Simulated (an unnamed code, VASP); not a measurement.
# SrLiBr3 in two plane-wave programs, part 2 of 2

Aim: how closely do two programs agree when they are given the same cell, functional and k mesh? The cell is generated by rule, not measured, and may not be a known phase. The cell is taken from a series of runs on this material, whose earlier steps may have relaxed, scaled, displaced or heated it; both programs get it as it stands.

VASP 6.6.1 and the unnamed code.

So far: The structure; the unnamed code: relaxation of cell and atoms, LDA, pair 1; VASP: relaxation of cell and atoms, LDA, pair 1; Comparison.

**5. VASP: relaxation of cell and atoms, LDA, pair 2**

Level of this step: LDA; plane waves and PAW (Sr_sv, Li_sv, Br); invented cell (VASP).

The relaxed volume is the usual yardstick between codes: in a stiff, nearly cubic crystal its relative difference is about their pressure difference at one cell divided by the bulk modulus.

Input file INCAR:

```
SYSTEM = SrLiBr3
PREC = Accurate
ENCUT = 750
EDIFF = 1E-07
NELM = 120
ISMEAR = 0
SIGMA = 0.02
LREAL = .FALSE.
ALGO = Normal
GGA = PW92
NBANDS = 23
LORBIT = 11
LWAVE = .FALSE.
LCHARG = .FALSE.
ISIF = 3
IBRION = 2
NSW = 80
EDIFFG = -0.005
LASPH = .TRUE.
GGA_COMPAT = .FALSE.
NELMIN = 4
EFERMI = MIDGAP
KPAR = 2
```

Input file POSCAR:

```
SrLiBr3
1.0
    4.9340550000      0.0000000000      0.0000000000
    0.0000000000      4.9340550000      0.0000000000
    0.0000000000      0.0000000000      4.9340550000
Sr Li Br
1 1 3
Direct
    0.0000000000      0.0000000000      0.0000000000
    0.5000000000      0.5000000000      0.5000000000
    0.0000000000      0.5000000000      0.5000000000
    0.5000000000      0.5000000000      0.0000000000
    0.5000000000      0.0000000000      0.5000000000
```

Input file KPOINTS:

```
Automatic mesh
0
Gamma
4 4 4
0 0 0
```

Potentials, in the order of the species: Sr_sv, Li_sv and Br (LDA family, release 64).

Launch:

```bash
> mpirun -np 2 vasp_std
```

Numbers of over 12 decimals in the logs are rounded to 6 here.

Log:

```text
[banner, memory and clock lines left out]
running    2 mpi-ranks, on    1 nodes
[...]
[... a notice as in an earlier step ...]

 LDA part: xc-table for (Slater(with rela. corr.)+PW92), standard interpolation
 POSCAR, INCAR and KPOINTS ok, starting setup
[...]
entering main loop
       N       E                     dE             d eps       ncg     rms          rms(c)
DAV:   1     0.254782097614E+03    0.25478E+03   -0.18910E+04   460   0.181E+03
DAV:   2     0.232757316744E+01   -0.25245E+03   -0.24298E+03   648   0.310E+02
DAV:   3    -0.178278884064E+02   -0.20155E+02   -0.20069E+02   641   0.784E+01
DAV:   4    -0.197659215269E+02   -0.19380E+01   -0.19365E+01   820   0.160E+01
[...]
DAV:  11    -0.191306682030E+02   -0.39828E-05   -0.41986E-05   676   0.250E-02    0.169E-02
DAV:  12    -0.191306685390E+02   -0.33600E-06   -0.22519E-06   653   0.788E-03    0.662E-03
DAV:  13    -0.191306685784E+02   -0.39375E-07   -0.42016E-07   472   0.354E-03
   1 F= -.19130669E+02 E0= -.19130669E+02  d E =-.191307E+02
[...]
N       E                     dE             d eps       ncg     rms          rms(c)
DAV:   1    -0.191329759529E+02   -0.23074E-02   -0.45651E-02   579   0.119E+00    0.279E-01
DAV:   2    -0.191313284029E+02    0.16476E-02   -0.41345E-03   592   0.338E-01    0.110E-01
DAV:   3    -0.191309170919E+02    0.41131E-03   -0.11842E-03   711   0.165E-01    0.765E-02
DAV:   4    -0.191309118659E+02    0.52260E-05   -0.54427E-05   803   0.325E-02    0.463E-02
DAV:   5    -0.191309160691E+02   -0.42032E-05   -0.34964E-05   792   0.240E-02    0.105E-02
DAV:   6    -0.191309157974E+02    0.27169E-06   -0.16161E-06   546   0.794E-03    0.184E-03
DAV:   7    -0.191309157954E+02    0.19963E-08   -0.16281E-07   518   0.196E-03
   2 F= -.19130916E+02 E0= -.19130916E+02  d E =-.247217E-03
 trial-energy change:   -0.000247  1 .order   -0.000246   -0.000417   -0.000076
 step:   1.2167(harm=  1.2213)  dis= 0.00000  next Energy=   -19.130924 (dE=-0.255E-03)
 reached required accuracy - stopping structural energy minimisation
```

OUTCAR, selected parts (step 5):

```text
  Total        0.0217495      0.0217495      0.0217495      0.0000000     -0.0000000      0.0000000
  in kB        0.2890948      0.2890948      0.2890948      0.0000000     -0.0000000      0.0000000
  external PRESSURE =       0.2890948 kB  Pullay stress =       0.0000000 kB

 POSITION                                       TOTAL-FORCE (eV/Angst)
 -----------------------------------------------------------------------------------
      0.00000      0.00000      0.00000         0.000000     -0.000000      0.000000
      2.46988      2.46988      2.46988         0.000000      0.000000      0.000000
      0.00000      2.46988      2.46988        -0.000000     -0.000000      0.000000
      2.46988      2.46988     -0.00000         0.000000     -0.000000      0.000000
      2.46988      0.00000      2.46988         0.000000     -0.000000      0.000000
 -----------------------------------------------------------------------------------
    total drift:                                0.000000     -0.000000     -0.000000

  FREE ENERGIE OF THE ION-ELECTRON SYSTEM (eV)
  ---------------------------------------------------
  free  energy   TOTEN  =       -19.1309157954 eV

  energy  without entropy=      -19.1309157954  energy(sigma->0) =      -19.13091580

[... 2 parts as in an earlier step ...]

[... 2 further parts left out ...]
[key lines of the parts left out:]
E-fermi :   3.2467
```

**6. The unnamed code: relaxation of cell and atoms, LDA, pair 2**

The same cell, functional (in two slightly different forms), mesh and smearing now go to the unnamed code, which takes its cutoff from its data sets.

The cell is taken from a series of runs on this material, whose earlier steps may have relaxed, scaled, displaced or heated it; both programs get it as it stands.

Input file input.yaml:

```yaml
crystal:
  lattice:
    - [4.9340552801, 0.0, 0.0]
    - [0.0, 4.9340552801, 0.0]
    - [0.0, 0.0, 4.9340552801]
  atoms:
    - { symbol: Sr, position: [0.0, 0.0, 0.0] }
    - { symbol: Li, position: [0.5, 0.5, 0.5] }
    - { symbol: Br, position: [0.0, 0.5, 0.5] }
    - { symbol: Br, position: [0.5, 0.5, 0.0] }
    - { symbol: Br, position: [0.5, 0.0, 0.5] }
kpoints:
  mp_grid: { grid: [4, 4, 4] }
hamiltonian:
  xc: lda
  pseudopotentials: { kind: nc }
scf:
  occupations: { method: gaussian, width: 0.02 }
output:
  forces: true
  stress: true
  eigenvalues: true
  write_density: true
  write_potential: true
  elf: true
  volumetric_format: npy
relax:
  adjacent_minimum: "off"
  f_tol: 0.005
  max_steps: 80
  cell: { stress_tol: 0.05 }
```

Launch:

```bash
> dft run input.yaml --threads 8 --pin off --max-ram 14336MiB --backend cpu --events-out ev --progress --plain --runs-dir out
```

Log:

```text
[...]
Crystal: 5 atoms, lattice volume = 120.119 Å³
Basis set: ecut = 1006.821291 eV, 8709 PW (Γ)
Bands: 22, of which v1, the nominal top of the filled ones, is band 17 counted from 1 (16 counted from 0)
Symmetry: 48 space group operations
[...]
k-points: 10 of 64
[...]
--- Relaxed structure (2 steps of the walk, 2 accepted, 1 SCFs on fresh bases) ---
[...]
cell:  # Å, volume = 120.3517 Å³
    - [4.937238, 0, 0]
    - [0, 4.937238, 0.0]
    - [0, 0.0, 4.937238]
  atoms:
    - { symbol: Sr, position: [0, 0, 0] }
    - { symbol: Li, position: [0.5, 0.5, 0.5] }
    - { symbol: Br, position: [0, 0.5, 0.5] }
    - { symbol: Br, position: [0.5, 0.5, 0] }
    - { symbol: Br, position: [0.5, 0, 0.5] }
[key lines of the parts left out:]
SCF converged after 5 iterations
Free energy (F): -2423.373875 eV
Fermi energy:    6.300498 eV
P = ⅓ Tr σ = -0.0011 GPa (-0.011 kbar)
```

Elapsed: 2.5 s, on 8 threads of Intel Xeon Platinum 8488C (Sapphire Rapids), shared host; peak memory 0.85 GiB.

**7. Comparison**

Compared:

```
                                         quantity  unnamed   VASP  difference
                                      volume (Å³)  120.35  120.54     -0.15 %
edge a after relaxation, in the typed setting (Å)   4.937   4.940     -0.05 %
```

**8. Results**

| Item | Value |
| --- | --- |
| difference in volume (relaxation of cell and atoms, LDA, pair 1) | -0.19 % |
| difference in volume (relaxation of cell and atoms, LDA, pair 2) | -0.15 % |

The difference in volume is -0.19 % (relaxation of cell and atoms, LDA, pair 1), within the 1.2 % picked in this series as the mark of a large difference, as far as the stopping tolerances let one tell. 4 further pairs of this series are not shown here. How closely two codes agree says nothing of how well the functional describes the real material.

[Lines on the potential files, build, host, timing and source positions are cut from VASP's logs without a mark.]

[Logs are printed without paths, hosts, clocks, repeated set-up lines and the standing remarks that a program may print on its own settings, such as how far it seeks lower states.]

[Hosts, paths, dates, database ids (printed as entryN), source tags and the programs' standing remarks are cut or masked in the printed files.]

[VASP runs that did not converge can be left out without a line of their own.]
